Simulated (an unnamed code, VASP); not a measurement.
# AlAs in two plane-wave programs, part 2 of 2

One calculation is typed for both programs; each brings its own data sets. How far apart do they land? The cell is taken from a series of runs on this material, whose earlier steps may have relaxed, scaled, displaced or heated it; both programs get it as it stands.

VASP 6.6.1 and the unnamed code.

So far: The structure; VASP: zone-centre phonons, PBEsol.

### 3. The unnamed code: zone-centre phonons, PBEsol

Level of this step: the unnamed code beside VASP: Kohn-Sham DFT, plane waves, PBEsol (unnamed code).

The unnamed code runs on its PAW soft_1 files.

The same cell, functional and mesh now go to the unnamed code, which takes its cutoff from its data sets.

The input, input.yaml:

```yaml
crystal:
  lattice:
    - [4.106946893, 0.0, 0.0]
    - [-2.0534734465, 3.5567203414, 0.0]
    - [0.0, 0.0, 24.7]
  atoms:
    - { symbol: Al, position: [0.3333333333, 0.6666666667, 0.4115775197] }
    - { symbol: As, position: [0.6666666667, 0.3333333333, 0.3981390795] }
  periodic: [true, true, false]
kpoints:
  mp_grid: { grid: [9, 9, 1] }
hamiltonian:
  xc: pbesol
  pseudopotentials: { kind: paw, paw: { folder: soft_1 }, xc_functional: pbe }
scf:
  occupations: { method: fixed }
output:
  eigenvalues: true
phonons:
  method: dfpt
```

On the command line:

```console
> dft run input.yaml --threads 4 --pin off --max-ram 16384MiB --backend cpu --events-out ev --progress --plain --runs-dir out
```

Numbers of over 12 decimals in the logs are rounded to 6 here.

Log:

```text
Engine: dft, aarch64-unknown-linux-gnu
Pseudopotentials: kind: paw
Pseudopotential: Al, paw, valence charge 3, recommended cutoff 420 eV (normal), soft_1/Al.paw
Pseudopotential: As, paw, valence charge 15, recommended cutoff 420 eV (normal), soft_1/As.paw
Functional definition: PBEsol
  exchange = pbesol_x
  correlation = pbesol_c
Crystal: 2 atoms, lattice volume = 360.799 Å³
Basis set: ecut = 420 eV, 6983 PW (Γ), exchange–correlation on 60×60×360 points (8 copies of the dense FFT grid, shifted against one another)
Bands: 13, of which v1, the nominal top of the filled ones, is band 9 counted from 1 (8 counted from 0)
Symmetry: 6 space group operations
k-points: 25 of 81 (irreducible under 2 space group operations, time reversal used)
Non-local potential: Al, projectors of the file, l = 0: 2, l = 1: 2, l = 2: 1
Non-local potential: As, projectors of the file, l = 0: 2, l = 1: 2, l = 2: 3, l = 3: 1
PAW form: soft (Blöchl's): semilocal exchange-correlation on the pseudo side does not see the compensation charge
PAW frozen core: Al, regenerated for the run's functional, and the local potential with it (the file was generated under x = pbe(κ = 0.804, μ = 0.219515), c = pbe(β = 0.066725))
PAW frozen core: As, regenerated for the run's functional, and the local potential with it (the file was generated under x = pbe(κ = 0.804, μ = 0.219515), c = pbe(β = 0.066725))
PAW one-centre angular grid: Al, 110 points (default); XC on 64 Gauss nodes
PAW one-centre angular grid: As, 590 points (default); XC on 64 Gauss nodes
Initial density: superposition of atomic densities (neutral atoms: chi_scale 0, normalization atom)
Initial wavefunctions: pseudopotential atomic-orbital guess
Functional: x = pbesol(κ = 0.804, μ = 0.123457), c = pbesol(β = 0.046)
SCF iter   1: F=—  HF=-5337.760938 eV  |F-HF|=—  |Δ(HF+E_count)|=         —  Δρ=1.53e-2  dr2=1.66e0  ethr=3.10e-3  ⟨swp⟩=6.2  Hψ=1974  notcnv=0  defer=46
preconditioner: auto → none  [insulator: Δε(μ)=1.655 eV  Ē_g=9.239 eV  n_scr=12 (ndim 8)  ℏωp=5.5 eV  f_vac=0.774  ε∞_Penn≈1.4]
SCF iter   2: F=—  HF=-5337.377712 eV  |F-HF|=—  |Δ(HF+E_count)|=   3.83e-1  Δρ=6.87e-3  dr2=4.68e-1  ethr=3.10e-3  ⟨swp⟩=4.3  Hψ=862  notcnv=0  defer=48
SCF iter   3: F=—  HF=-5337.314428 eV  |F-HF|=—  |Δ(HF+E_count)|=   6.33e-2  Δρ=4.01e-3  dr2=2.11e-1  ethr=2.60e-3  ⟨swp⟩=3.7  Hψ=708  notcnv=0  defer=49
SCF iter   4: F=—  HF=-5337.276869 eV  |F-HF|=—  |Δ(HF+E_count)|=   3.76e-2  Δρ=1.96e-3  dr2=2.56e-2  ethr=1.17e-3  ⟨swp⟩=2.7  Hψ=604  notcnv=0  defer=46
SCF iter   5: F=—  HF=-5337.270477 eV  |F-HF|=—  |Δ(HF+E_count)|=   6.39e-3  Δρ=5.60e-4  dr2=1.67e-3  ethr=1.42e-4  ⟨swp⟩=2.8  Hψ=551  notcnv=0  defer=50
SCF iter   6: F=—  HF=-5337.270210 eV  |F-HF|=—  |Δ(HF+E_count)|=   2.67e-4  Δρ=1.01e-4  dr2=4.51e-5  ethr=9.29e-6  ⟨swp⟩=3.1  Hψ=509  notcnv=0  defer=50
SCF iter   7: F=—  HF=-5337.270209 eV  |F-HF|=—  |Δ(HF+E_count)|=   8.67e-7  Δρ=2.06e-5  dr2=1.72e-6  ethr=2.50e-7  ⟨swp⟩=2.7  Hψ=463  notcnv=0  defer=50
SCF iter   8: F=—  HF=-5337.270211 eV  |F-HF|=—  |Δ(HF+E_count)|=   2.48e-6  Δρ=1.70e-6  dr2=1.82e-8  ethr=9.57e-9  ⟨swp⟩=3.5  Hψ=561  notcnv=0  defer=49
SCF iter   9: F=—  HF=-5337.270211 eV  |F-HF|=—  |Δ(HF+E_count)|=   6.45e-9  Δρ=3.07e-7  dr2=2.43e-10  ethr=1.01e-10  ⟨swp⟩=3.2  Hψ=653  notcnv=0  defer=49
SCF iter  10: F=-5337.270211 eV  HF=-5337.270211 eV  |F-HF|=3.82e-11  |Δ(HF+E_count)|=  9.33e-10  Δρ=4.29e-8  dr2=7.78e-12  ethr=1.00e-12  ⟨swp⟩=19.5  Hψ=3345  notcnv=0
SCF 1 converged in 10 iterations: F = -5337.270211 eV  dr2 = 7.78e-12
  greatest PAW one-centre occupation: 0.999 electrons in one spin orbital (limit 2), on the As atom at site 1 (counted from 0), in its partial waves of l = 2
DFPT response loops at Γ: preconditioner auto → none (the input reference at scf.mixing.eps_inf says where Resta's filter doesn't serve); β = 0.50; Broyden in place of MSR1
SCF converged after 10 iterations
Free energy (F): -5337.270211 eV
Harris-Foulkes:  -5337.270211 eV  (|F-HF|=3.82e-11)
Internal energy: -5337.270211 eV  (E = F + TS)
E sigma→0 (E₀):  -5337.270211 eV
Fermi energy:    -5.264284 eV
--- Per-component energies (eV) ---
  E_band       = -472.292563
  E_kinetic    = 117.815197
  E_local      = -13515.913061  (includes V_loc(G=0)·N_el)
  E_nonlocal   = -381.793373
  E_hartree    = 6762.460221
  E_xc         = -105.309751
  E_vxc        = -100.322721  (∫ρ·V_xc dr)
  E_paw        = -2427.991996  (= ΣΔE_a)
  E_vpaw       = -116.998985  (= ΣTr[D̂ρ^β])
  E_aug_tail   = -0.000008  (compensation charges beyond the density's cutoff)
  E_ewald      = 4212.476991
  E_core_change = 0.985569  (= ΣΔE_core)
  E_smearing   = -0.000000  (= −TS)
  E_closure    = 0.000000  (closes the sum)
  Σ components = -5337.270211   (vs F -5337.270211, Δ=0.00e0)
--- Band table (eV; the first three rows and the last of 25) ---
  k-point 0: bands = [... 5 lower, -16.1543, -7.1956, -6.0408, -6.0408, -3.9453, -1.3169, -0.7841, -0.7841]
  k-point 1: bands = [... 5 lower, -16.0614, -7.2478, -6.7973, -6.2023, -3.1816, -1.2361 (-1.2363°), -0.8445, -0.3673]
  k-point 2: bands = [... 5 lower, -15.8016, -8.4482, -6.6630, -6.5487, -2.7518, -1.3762 (-1.3762°), -0.2162, 0.1837]
  k-point 24: bands = [... 5 lower, -15.2703, -9.8272, -7.7832, -5.8842, -2.4082, -0.8296, -0.4257, 0.6498]
  ° read free of the cell's end (the report's vacuum.weakly_bound_levels)
--- Phonons (Γ-DFPT): 4 representative perturbations + reference, on 25 of 81 k-points (Σ response iterations 12) ---
  k mesh reduced under 2 symmetry operations, with k and −k counted as one. Each operation leaves every solved perturbation unchanged. A smaller set is not used because it would not reduce the number of displacements times k-points to solve
  ASR residual: 2.226e-5 → 0.000e0 eV/Å²; symmetrization residual: 1.361e-5 eV/Å²
  ASR residual per site (eV/Å²): 8.89e-6 2.23e-5
  Γ frequencies (cm⁻¹): 0.00 0.00 0.00 99.71 391.92 391.92
  non-analytic LO–TO correction: not included (Born effective charges unavailable; polar crystals: no LO–TO splitting at Γ)
```

Run time: 17 s. Hardware: 4 threads of Arm Neoverse V1, shared host; peak memory 0.96 GiB.

### 4. Comparison

Known differences besides the potentials themselves: fixed occupations in the unnamed code, narrow Gaussian smearing in VASP; the unnamed code cuts the interaction across the vacuum, VASP repeats the sheet without a dipole correction; the data sets hold 18 valence electrons in the unnamed code (on its PAW soft_1 files) and 8 in VASP; the cutoff is 420 eV in the unnamed code and 500 eV in VASP; the unnamed code makes its cores anew for this functional, VASP keeps those of its PBE data sets. Total energies have different zeros and are not compared.

The two programs side by side:

```csv
quantity,unnamed code,VASP,difference
optical mode 1 (cm⁻¹),99.7,97.4,+2.39 %
optical mode 2 to 3 (cm⁻¹),391.9,394.6,-0.68 %
```

Modes are paired by rising frequency, not by their patterns, so a pair may set unlike modes beside each other; they are those without the splitting of longitudinal modes. Where the cell holds vacuum, a pressure given here is an average over it and none of the material.

### 5. Summary of results

| Item | Value |
| --- | --- |
| r.m.s. difference of the optical zone-centre modes, each program's sorted by frequency (zone-centre phonons, PBEsol) | 2.6 cm⁻¹ |
| difference in optical mode 1 (zone-centre phonons, PBEsol) | +2.4 % |

**Reading.** The r.m.s. difference of the optical zone-centre modes, each program's sorted by frequency is 2.6 cm⁻¹ (zone-centre phonons, PBEsol). The data sets hold unlike numbers of valence electrons (18 in the unnamed code and 8 in VASP), so part of the differences may come from the potentials. Among the rows given in per cent, the largest difference of the zone-centre phonons, PBEsol pair is in optical mode 1, +2.4 %. Such differences can come from data sets, numerical settings and the points named under the comparisons, not from the functional's error against experiment.

[Lines on the potential files, build, host, timing and source positions are cut from VASP's logs without a mark.]

[Logs are printed without paths, hosts, clocks, repeated set-up lines and the standing remarks that a program may print on its own settings, such as how far it seeks lower states.]

[Hosts, paths, dates, database ids (printed as entryN), source tags and the programs' standing remarks are cut or masked in the printed files.]

[VASP runs that did not converge can be left out without a line of their own.]
